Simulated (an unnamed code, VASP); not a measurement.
# ZrS2 in two plane-wave programs

Aim: how closely do two programs agree when they are given the same cell, functional and k mesh? The cell is taken from a series of runs on this material, whose earlier steps may have relaxed, scaled, displaced or heated it; both programs get it as it stands.

Main program and level: unnamed code; plane waves, with VASP 6.6.1 beside it; HSE06.

## Step 1: The structure

The cell holds 3 atoms: 1 Zr and 2 S. Cell: a = 3.609 Å, b = 3.609 Å, c = 29.000 Å, α = 90.0°, β = 90.0°, γ = 120.0°. Vacuum lies along c.

## Step 2: VASP: single point, HSE06

With cell and atoms fixed, the geometry can't cause a difference; cores, projectors, grids and the points listed under the comparison can.

Lines of VASP's logs that name or quote its potential files are left out.

The run reads the wave functions of an earlier VASP run, which isn't shown here.

INCAR

```
SYSTEM = ZrS2
PREC = Accurate
ENCUT = 400
EDIFF = 1E-06
NELM = 100
ISMEAR = 0
SIGMA = 0.01
LREAL = .FALSE.
ALGO = Normal
LHFCALC = .TRUE.
AEXX = 0.25
GGA = PE
HFSCREEN = 0.208
LASPH = .TRUE.
NBANDS = 18
PRECFOCK = Fast
LORBIT = 11
LWAVE = .FALSE.
LCHARG = .FALSE.
KPAR = 4
NCORE = 2
ISIF = 2
LDIPOL = .TRUE.
IDIPOL = 3
DIPOL = 0.5 0.5 0.5
LVHAR = .TRUE.
```

POSCAR

```
ZrS2
1.0
    3.6092045542      0.0000000000      0.0000000000
   -1.8046022771      3.1256628314      0.0000000000
    0.0000000000      0.0000000000     29.0000000000
Zr S
1 2
Direct
    0.0000000000      0.0000000000      0.5000000000
    0.3333333333      0.6666666667      0.5501824542
    0.6666666667      0.3333333333      0.4498175458
```

KPOINTS

```
Automatic mesh
0
Gamma
6 6 1
0 0 0
```

The projector-augmented-wave data sets are Zr_sv and S (PBE family, release 64).

On the command line:

```console
$ mpirun -np 8 vasp_std
```

Numbers of over 12 decimals in the logs are rounded to 6 here.

The program printed:

```text
[banner, memory and clock lines left out]
running    8 mpi-ranks, on    1 nodes
 distrk:  each k-point on    2 cores,    4 groups
 distr:  one band on    2 cores,    1 groups

 POSCAR found type information on POSCAR ZrS
 POSCAR found :  2 types and       3 ions
 LDA part: xc-table for (Slater+PW92), standard interpolation
 found WAVECAR, reading the header
 POSCAR, INCAR and KPOINTS ok, starting setup
 FFT: planning ... GRIDC
 FFT: planning ... GRID_SOFT
 FFT: planning ... GRID
 reading WAVECAR
 the WAVECAR file was read successfully
 initial charge from wavefunction
 entering main loop
       N       E                     dE             d eps       ncg     rms          rms(c)
DAV:   1    -0.254388220937E+02   -0.25439E+02   -0.82449E-01   308   0.504E+00    0.250E+00
DAV:   2    -0.254144727146E+02    0.24349E-01   -0.63542E-02   298   0.203E+00    0.159E+00
DAV:   3    -0.254127910546E+02    0.16817E-02   -0.28159E-02   326   0.972E-01    0.959E-01
DAV:   4    -0.254128156261E+02   -0.24572E-04   -0.22380E-03   384   0.293E-01    0.530E-01
DAV:   5    -0.254125137902E+02    0.30184E-03   -0.10646E-03   302   0.168E-01    0.258E-01
DAV:   6    -0.254125363264E+02   -0.22536E-04   -0.23764E-04   312   0.809E-02    0.128E-01
DAV:   7    -0.254125381032E+02   -0.17768E-05   -0.26665E-05   356   0.339E-02    0.754E-02
DAV:   8    -0.254125548921E+02   -0.16789E-04   -0.12941E-05   336   0.207E-02    0.428E-02
DAV:   9    -0.254125734716E+02   -0.18580E-04   -0.29413E-06   294   0.111E-02    0.226E-02
DAV:  10    -0.254125888777E+02   -0.15406E-04   -0.15853E-06   296   0.816E-03    0.119E-02
DAV:  11    -0.254126008519E+02   -0.11974E-04   -0.92787E-07   280   0.533E-03    0.717E-03
DAV:  12    -0.254126109167E+02   -0.10065E-04   -0.71207E-07   286   0.403E-03    0.468E-03
DAV:  13    -0.254126185818E+02   -0.76651E-05   -0.51284E-07   272   0.322E-03    0.342E-03
DAV:  14    -0.254126249080E+02   -0.63262E-05   -0.40213E-07   274   0.261E-03    0.274E-03
DAV:  15    -0.254126297241E+02   -0.48161E-05   -0.29770E-07   264   0.216E-03    0.234E-03
DAV:  16    -0.254126335326E+02   -0.38085E-05   -0.23475E-07   274   0.182E-03    0.208E-03
DAV:  17    -0.254126366843E+02   -0.31517E-05   -0.18939E-07   252   0.157E-03    0.189E-03
DAV:  18    -0.254126389393E+02   -0.22549E-05   -0.14529E-07   268   0.134E-03    0.175E-03
DAV:  19    -0.254126409185E+02   -0.19793E-05   -0.12205E-07   250   0.120E-03    0.163E-03
DAV:  20    -0.254126423248E+02   -0.14062E-05   -0.95697E-08   260   0.104E-03    0.153E-03
DAV:  21    -0.254126434646E+02   -0.11399E-05   -0.78615E-08   252   0.927E-04    0.144E-03
DAV:  22    -0.254126443851E+02   -0.92051E-06   -0.66417E-08   244   0.835E-04
   1 F= -.25412644E+02 E0= -.25412644E+02  d E =-.237471-131
```

From OUTCAR (step 2):

```text
ion  position               nearest neighbor table
   1  0.000  0.000  0.500-   2 2.54   3 2.54   3 2.54   2 2.54   3 2.54   2 2.54
   2  0.333  0.667  0.550-   1 2.54   1 2.54   1 2.54
   3  0.667  0.333  0.450-   1 2.54   1 2.54   1 2.54

  LATTYP: Found a hexagonal cell.
 ALAT       =     3.6092045542
 C/A-ratio  =     8.0350114726

 Subroutine GETGRP returns: Found 12 space group operations
 (whereof 12 operations were pure point group operations)

The static configuration has the point symmetry D_3d.

 Found      7 irreducible k-points:

   k-points           NKPTS =      7   k-points in BZ     NKDIM =     36   number of bands    NBANDS=     18

   dimension x,y,z NGX =    24 NGY =   24 NGZ =  192
   dimension x,y,z NGXF=    48 NGYF=   48 NGZF=  384

   ENCUT  =  400.0 eV  29.40 Ry    5.42 a.u.   5.89  5.89 47.29*2*pi/ulx,y,z

   NELECT =      24.0000    total number of electrons

 k-points in reciprocal lattice and weights: Automatic mesh
   0.00000000  0.00000000  0.00000000       0.028
   0.16666667  0.00000000  0.00000000       0.167
   0.33333333  0.00000000  0.00000000       0.167
   0.50000000  0.00000000  0.00000000       0.083
   0.16666667  0.16666667  0.00000000       0.167
   0.33333333  0.16666667  0.00000000       0.333
   0.33333333  0.33333333  0.00000000       0.056

  exchange ACFDT corr.  =         0.00000000  see jH, gK, PRB 81, 115126

 dipolmoment           0.000000      0.000000      0.000000 electrons x Angstroem

 average (electrostatic) potential at core
       1 -83.2383       2 -90.8608       3 -90.8608

 E-fermi :  -4.4762

 k-point     1 :       0.0000    0.0000    0.0000
  band No.  band energies     occupation
    ...
      8      -7.6334      2.00000
      9      -7.6334      2.00000
     10      -5.6982      2.00000
     11      -4.6480      2.00000
     12      -4.6480      2.00000
     13      -2.0774      0.00000
     14      -2.0774      0.00000
     15      -1.0999      0.00000
     16       1.6874      0.00000
     17       1.6874      0.00000
    ...

 k-point     2 :       0.1667    0.0000    0.0000
  band No.  band energies     occupation
    ...
      8      -8.1518      2.00000
      9      -7.4733      2.00000
     10      -6.2213      2.00000
     11      -5.2698      2.00000
     12      -5.2219      2.00000
     13      -2.1200      0.00000
     14      -1.2490      0.00000
     15      -0.6971      0.00000
     16       0.8314      0.00000
     17       1.5534      0.00000
    ...

 k-point     3 :       0.3333    0.0000    0.0000
  band No.  band energies     occupation
    ...
      8      -8.1448      2.00000
      9      -7.4243      2.00000
     10      -7.3562      2.00000
     11      -5.7416      2.00000
     12      -5.6428      2.00000
     13      -2.6029      0.00000
     14      -0.3433      0.00000
     15      -0.0274      0.00000
     16       1.6605      0.00000
     17       1.8536      0.00000
    ...

  Total        1.5599164      1.5599164      0.2606043      0.0000000      0.0000000      0.0000000
  in kB        7.6394179      7.6394179      1.2762641      0.0000000      0.0000000      0.0000000
  external PRESSURE =       5.5183667 kB  Pullay stress =       0.0000000 kB

  energy-cutoff  :      400.00
  volume of cell :      327.15
      direct lattice vectors                 reciprocal lattice vectors
     3.609204554  0.000000000  0.000000000     0.277069361  0.159966070  0.000000000
    -1.804602277  3.125662831  0.000000000     0.000000000  0.319932140  0.000000000
     0.000000000  0.000000000 29.000000000     0.000000000  0.000000000  0.034482759

 POSITION                                       TOTAL-FORCE (eV/Angst)
 -----------------------------------------------------------------------------------
      0.00000      0.00000     14.50000         0.000000      0.000000     -0.000000
     -0.00000      2.08378     15.95529         0.000000      0.000000      0.110943
      1.80460      1.04189     13.04471        -0.000000      0.000000     -0.110943
 -----------------------------------------------------------------------------------
    total drift:                                0.000000      0.000000      0.000000

  FREE ENERGIE OF THE ION-ELECTRON SYSTEM (eV)
  ---------------------------------------------------
  free  energy   TOTEN  =       -25.4126443851 eV

  energy  without entropy=      -25.4126443851  energy(sigma->0) =      -25.41264439

 vacuum level on the upper side and lower side of the slab         2.259         2.259

 total charge
# of ion       s       p       d       tot
------------------------------------------
    1        2.177   6.040   1.370   9.586
    2        1.339   2.449   0.000   3.789
    3        1.339   2.449   0.000   3.789
--------------------------------------------------
tot          4.855  10.938   1.370  17.164

[... 3 further parts left out ...]
```

The k-mesh is coarse for exact exchange; levels may shift by about 0.1 eV on a finer one. The PAW data sets were made with PBE, which is usual practice but a small mismatch for other functionals.

## Step 3: unnamed code: single point, HSE06

The unnamed code runs on its PAW soft_1 files.

The same cell, functional and mesh now go to the unnamed code, which takes its cutoff from its data sets.

input.yaml

```yaml
crystal:
  lattice:
    - [3.6092045542, 0.0, 0.0]
    - [-1.8046022771, 3.1256628314, 0.0]
    - [0.0, 0.0, 29.0]
  atoms:
    - { symbol: Zr, position: [0.0, 0.0, 0.5] }
    - { symbol: S, position: [0.3333333333, 0.6666666667, 0.5501824542] }
    - { symbol: S, position: [0.6666666667, 0.3333333333, 0.4498175458] }
  periodic: [true, true, false]
kpoints:
  mp_grid: { grid: [6, 6, 1] }
  band_path:
    path: [[0.0, 0.0, 0.0], [0.5, 0.0, 0.0], [0.3333333333, 0.3333333333, 0.0]]
    npoints: 1
hamiltonian:
  xc: hse06
  pseudopotentials: { kind: paw, paw: { folder: soft_1 } }
scf:
  occupations: { method: fixed }
  n_extra_bands: 5
output:
  eigenvalues: true
  write_density: true
  write_potential: true
  elf: true
  volumetric_format: npy
```

On the command line:

```console
$ dft run input.yaml --threads 4 --pin off --max-ram 17510MiB --backend cpu --events-out ev --progress --plain --runs-dir out
```

The program printed:

```text
scf.n_extra_bands = 5 over 12 filled bands (N_el = 24.0): the run solves 17 bands
Engine: dft, aarch64-unknown-linux-gnu
Pseudopotentials: kind: paw
Pseudopotential: Zr, paw, valence charge 12, recommended cutoff 420 eV (normal), soft_1/Zr.paw
Pseudopotential: S, paw, valence charge 6, recommended cutoff 420 eV (normal), soft_1/S.paw
Functional definition: HSE06
  parameter a = 0.25
  parameter omega = 0.11/bohr
  exchange = pbe_x - a*pbe_x_sr(omega) + a*exact_x_sr(omega)
  correlation = pbe_c
davidson cushion auto → on  (no smearing: the cushion is to keep the highest requested band from converging to the state above it; pin scf.eigensolver.cushion to override)
Crystal: 3 atoms, lattice volume = 327.154 Å³
Basis set: ecut = 420 eV, 6313 PW (Γ)
Bands: 17, of which v1, the nominal top of the filled ones, is band 12 counted from 1 (11 counted from 0)
Symmetry: 12 space group operations
Space group: P-3m1 (ITA 164), of the structure as read, at distance tolerance 6.9e-5 Å
k-points: 7 of 36
Non-local potential: Zr, projectors of the file, l = 0: 3, l = 1: 2, l = 2: 2, l = 3: 1
Non-local potential: S, projectors of the file, l = 0: 2, l = 1: 2, l = 2: 1
PAW form: soft (Blöchl's): semilocal exchange-correlation on the pseudo side does not see the compensation charge
PAW frozen core: Zr, regenerated for the run's functional, and the local potential with it (the file was generated under x = pbe(κ = 0.804, μ = 0.219515), c = pbe(β = 0.066725))
PAW frozen core: S, regenerated for the run's functional, and the local potential with it (the file was generated under x = pbe(κ = 0.804, μ = 0.219515), c = pbe(β = 0.066725))
PAW one-centre angular grid: Zr, 590 points (default); XC on 64 Gauss nodes
PAW one-centre angular grid: S, 110 points (default); XC on 64 Gauss nodes
Initial density: superposition of atomic densities (neutral atoms: chi_scale 0, normalization atom)
Initial wavefunctions: pseudopotential atomic-orbital guess
Functional: x = pbe(κ = 0.804, μ = 0.219515), c = pbe(β = 0.066725), warm-up for x = pbe(κ = 0.804, μ = 0.219515) + 0.25 (exact − pbe) at short range (hse, ω = 0.207870 Å⁻¹), c = pbe(β = 0.066725); HSE06 as pw.x's `hse` composes it (authors' and Libxc's form: `xc: wpbeh`)
iter 1 solved again at ethr=1.10e-2 eV; its pass at ethr=1.00e-1 eV (dr2=2.63e0 eV) is discarded
SCF iter   1: F=—  HF=-5993.410617 eV  |F-HF|=—  |Δ(HF+E_count)|=         —  Δρ=2.27e-2  dr2=2.65e0  ethr=1.10e-2  ⟨swp⟩=3.1  Hψ=658  notcnv=0
preconditioner: auto → none  [insulator: Δε(μ)=1.879 eV  Ē_g=9.108 eV  n_scr=16 (ndim 8)  ℏωp=8.2 eV  f_vac=0.756]
SCF iter   2: F=—  HF=-5992.727075 eV  |F-HF|=—  |Δ(HF+E_count)|=   6.84e-1  Δρ=1.11e-2  dr2=7.25e-1  ethr=1.10e-2  ⟨swp⟩=3.0  Hψ=344  notcnv=0
SCF iter   3: F=—  HF=-5992.675216 eV  |F-HF|=—  |Δ(HF+E_count)|=   5.19e-2  Δρ=6.58e-3  dr2=3.57e-1  ethr=3.02e-3  ⟨swp⟩=4.4  Hψ=331  notcnv=0  defer=1
SCF iter   4: F=—  HF=-5992.619878 eV  |F-HF|=—  |Δ(HF+E_count)|=   5.53e-2  Δρ=3.48e-3  dr2=5.81e-2  ethr=1.49e-3  ⟨swp⟩=2.1  Hψ=267  notcnv=0
iter 5 solved again at ethr=5.31e-6 eV; its pass at ethr=2.42e-4 eV (dr2=1.28e-3 eV) is discarded
SCF iter   5: F=—  HF=-5992.615473 eV  |F-HF|=—  |Δ(HF+E_count)|=   4.41e-3  Δρ=7.51e-4  dr2=1.41e-3  ethr=5.31e-6  ⟨swp⟩=4.0  Hψ=686  notcnv=0  defer=1
SCF iter   6: F=—  HF=-5992.615503 eV  |F-HF|=—  |Δ(HF+E_count)|=   2.98e-5  Δρ=2.33e-4  dr2=2.93e-4  ethr=5.31e-6  ⟨swp⟩=2.9  Hψ=275  notcnv=0  defer=1
SCF iter   7: F=-5992.615468 eV  HF=-5992.615468 eV  |F-HF|=3.55e-7  |Δ(HF+E_count)|=   3.47e-5  Δρ=2.89e-5  dr2=1.67e-6  ethr=1.22e-6  ⟨swp⟩=3.3  Hψ=317  notcnv=0  defer=1
SCF 1 stopped early in 7 iterations: F = -5992.615468 eV  dr2 = 1.67e-6
  greatest PAW one-centre occupation: 0.997 electrons in one spin orbital (limit 2), on the Zr atom at site 0 (counted from 0), in its partial waves of l = 0
Initial density: handed on by an earlier stage of this run
Initial wavefunctions: those handed on with the density
Functional: x = pbe(κ = 0.804, μ = 0.219515) + 0.25 (exact − pbe) at short range (hse, ω = 0.207870 Å⁻¹), c = pbe(β = 0.066725); HSE06 as pw.x's `hse` composes it (authors' and Libxc's form: `xc: wpbeh`)
Exchange kernel: α = 0.2500, screened, ω = 0.2079 Å⁻¹, Wigner–Seitz truncation, v(0) = 1046.3207 eV·Å³, q-mesh 6×6×1, nearest image of the exchange supercell L = 21.66 Å, pair-density grid 18×18×125, without the augmentation charges, whose exchange is taken in its separable form by FFT convolution over the k-point mesh (sized by the pseudopotential files, 24×24×200 at the most), smooth part of the exact exchange by density-matrix convolution
Frozen-core exchange: fock
SCF iter   1: F=—  HF=-5996.324754 eV  |F-HF|=—  |Δ(HF+E_count)|=         —  Δρ=3.95e-3  dr2=1.50e-1  ethr=6.96e-8  ⟨swp⟩=12.3  Hψ=859  notcnv=0
preconditioner: auto → none  [insulator: Δε(μ)=1.978 eV  Ē_g=10.059 eV  n_scr=16 (ndim 8)  ℏωp=8.2 eV  f_vac=0.766]
SCF iter   2: F=—  HF=-5996.287162 eV  |F-HF|=—  |Δ(HF+E_count)|=   3.76e-2  Δρ=7.05e-4  dr2=5.41e-3  ethr=6.96e-8  ⟨swp⟩=8.3  Hψ=716  notcnv=0
SCF iter   3: F=—  HF=-5996.296298 eV  |F-HF|=—  |Δ(HF+E_count)|=   9.14e-3  Δρ=4.24e-4  dr2=1.06e-3  ethr=6.96e-8  ⟨swp⟩=6.0  Hψ=565  notcnv=0
SCF iter   4: F=—  HF=-5996.296029 eV  |F-HF|=—  |Δ(HF+E_count)|=   2.69e-4  Δρ=6.59e-5  dr2=3.61e-5  ethr=6.96e-8  ⟨swp⟩=5.0  Hψ=481  notcnv=0
SCF iter   5: F=—  HF=-5996.296288 eV  |F-HF|=—  |Δ(HF+E_count)|=   2.59e-4  Δρ=7.89e-5  dr2=5.49e-5  ethr=2.84e-8  ⟨swp⟩=5.0  Hψ=467  notcnv=0
SCF iter   6: F=-5996.296274 eV  HF=-5996.296275 eV  |F-HF|=8.68e-7  |Δ(HF+E_count)|=   1.29e-5  Δρ=1.01e-5  dr2=1.66e-6  ethr=2.84e-8  ⟨swp⟩=4.0  Hψ=364  notcnv=0
SCF 2 stopped early in 6 iterations: F = -5996.296274 eV  dr2 = 1.66e-6
  greatest PAW one-centre occupation: 0.999 electrons in one spin orbital (limit 2), on the Zr atom at site 0 (counted from 0), in its partial waves of l = 0
hybrid outer 1: dexx = +1.152e-2 eV, tail = 1.11e-5 eV
Exchange kernel: α = 0.2500, screened, ω = 0.2079 Å⁻¹, Wigner–Seitz truncation, v(0) = 1046.3207 eV·Å³, q-mesh 6×6×1, nearest image of the exchange supercell L = 21.66 Å, pair-density grid 18×18×125, without the augmentation charges, whose exchange is taken in its separable form by FFT convolution over the k-point mesh (sized by the pseudopotential files, 24×24×200 at the most), smooth part of the exact exchange by density-matrix convolution
Frozen-core exchange: fock
SCF iter   1: F=—  HF=-5996.296191 eV  |F-HF|=—  |Δ(HF+E_count)|=         —  Δρ=1.24e-5  dr2=5.02e-7  ethr=2.31e-7  ⟨swp⟩=3.1  Hψ=296  notcnv=0
preconditioner: auto → none  [insulator: Δε(μ)=1.832 eV  Ē_g=9.881 eV  n_scr=16 (ndim 8)  ℏωp=8.2 eV  f_vac=0.767]
SCF iter   2: F=-5996.296191 eV  HF=-5996.296191 eV  |F-HF|=3.35e-8  |Δ(HF+E_count)|=   6.04e-8  Δρ=5.59e-6  dr2=8.51e-8  ethr=1.65e-9  ⟨swp⟩=4.7  Hψ=403  notcnv=0
SCF 3 converged in 2 iterations: F = -5996.296191 eV  dr2 = 8.51e-8
hybrid outer 2: dexx = +2.112e-7 eV, tail = 1.87e-7 eV, Δε = 3.85e-3 eV (about 5.47e-4 eV left of the loop's levels)
NSCF: frozen V_eff on 3 k-points
WARN: The output density's exchange-correlation potential varies sharply where the density is thin. Do not read a vacuum level from v_tot or v_xc, or from such a field of the output density. On a cell that repeats whose density bears no net charge and no dipole along the vacuum's axis use v_es (v_loc + v_h of the components); under efield.dipole_correction with no amplitude use v_es + v_field, which holds any externa [...]
hybrid SCF converged: 2 outer / 8 inner (+7 warm-up), last move |dexx| = 2.11e-7 eV, tail = 1.87e-7 eV
Stability not checked: this state was not tested for a lower state beside it, because the functional holds exact exchange (a hybrid, or Hartree-Fock), whose exchange loop this test does not read (fock_operator; see scf.lower_state_search)
Free energy (F): -5996.296191 eV
Frozen-core exchange: fock
Harris-Foulkes:  -5996.296191 eV  (|F-HF|=3.35e-8)
Internal energy: -5996.296191 eV  (E = F + TS)
E sigma→0 (E₀):  -5996.296191 eV
Fermi energy:    -6.968773 eV
--- Per-component energies (eV) ---
  E_band       = -526.507014
  E_kinetic    = 527.123686
  E_local      = -28246.103796  (includes V_loc(G=0)·N_el)
  E_nonlocal   = 140.215726
  E_hartree    = 13775.050954
  E_xc         = -268.467196
  E_vxc        = -279.999811  (∫ρ·V_xc dr)
  E_exx        = -54.244335  (= α·E_x^exact, valence–valence)
  E_paw        = -4194.634143  (= ΣΔE_a)
  E_vpaw       = -109.367413  (= ΣTr[D̂ρ^β])
  E_aug_tail   = -0.000024  (compensation charges beyond the density's cutoff)
  E_ewald      = 12325.343737
  E_core_change = -0.580800  (= ΣΔE_core)
  E_smearing   = -0.000000  (= −TS)
  E_closure    = 0.000000  (closes the sum)
  Σ components = -5996.296191   (vs F -5996.296191, Δ=9.09e-13)
--- Band table (eV; the first three rows and the last of 7) ---
  k-point 0: bands = [... 8 lower, -9.9579, -8.0182, -6.9688, -6.9688, -4.3978, -4.3978, -3.4104, -0.6268, ... 1 higher]
  k-point 1: bands = [... 8 lower, -9.7973, -8.5428, -7.5911, -7.5380, -4.4369, -3.5701, -3.0132, -1.4857, ... 1 higher]
  k-point 2: bands = [... 8 lower, -9.7377, -9.6795, -8.0630, -7.9543, -4.9157, -2.6664, -2.3488, -0.6650, ... 1 higher]
  k-point 6: bands = [... 8 lower, -10.5479, -9.1149, -9.1149, -8.8591, -3.4998, -2.7204, -2.7204, -0.4996, ... 1 higher]
  the weakly bound empty levels are not read free of the cell's end (exact_exchange)
```

The job ended after 45 s (4 threads of Arm Neoverse V1, shared host; peak memory 3.9 GiB).

## Step 4: Side by side

Known differences besides the potentials themselves: exact exchange at q = 0 is treated differently, which shows on coarse meshes; VASP keeps PBE cores, the unnamed code makes them for the functional; fixed occupations in the unnamed code, narrow Gaussian smearing in VASP; the unnamed code cuts the interaction across the vacuum, VASP repeats the sheet with a dipole correction (LDIPOL); the cutoff is 420 eV in the unnamed code and 400 eV in VASP; VASP takes a coarser grid for exact exchange (PRECFOCK = Fast). Total energies have different zeros and are not compared.

Compared:

| quantity | unnamed code | VASP | difference |
| --- | --- | --- | --- |
| gap on the k mesh (eV) | 1.832 | 1.823 | +0.009 |

A gap on the mesh is an upper bound, since the band edges may lie between its points. Where the cell holds vacuum, a pressure given here is an average over it and none of the material.

## Step 5: What came out

| Item | Value |
| --- | --- |
| difference in gap on the k mesh (single point, HSE06) | 0.0093 eV |

What this shows: The difference in gap on the k mesh is 0.0093 eV (single point, HSE06), within the 0.08 eV picked in this series as the mark of a large difference. Such differences can come from data sets, numerical settings and the points named under the comparisons, not from the functional's error against experiment.

[Lines on the potential files, build, host, timing and source positions are cut from VASP's logs without a mark.]

[Logs are printed without paths, hosts, clocks, repeated set-up lines and the standing remarks that a program may print on its own settings, such as how far it seeks lower states.]

[Hosts, paths, dates, database ids (printed as entryN), source tags and the programs' standing remarks are cut or masked in the printed files.]

[VASP runs that did not converge can be left out without a line of their own.]
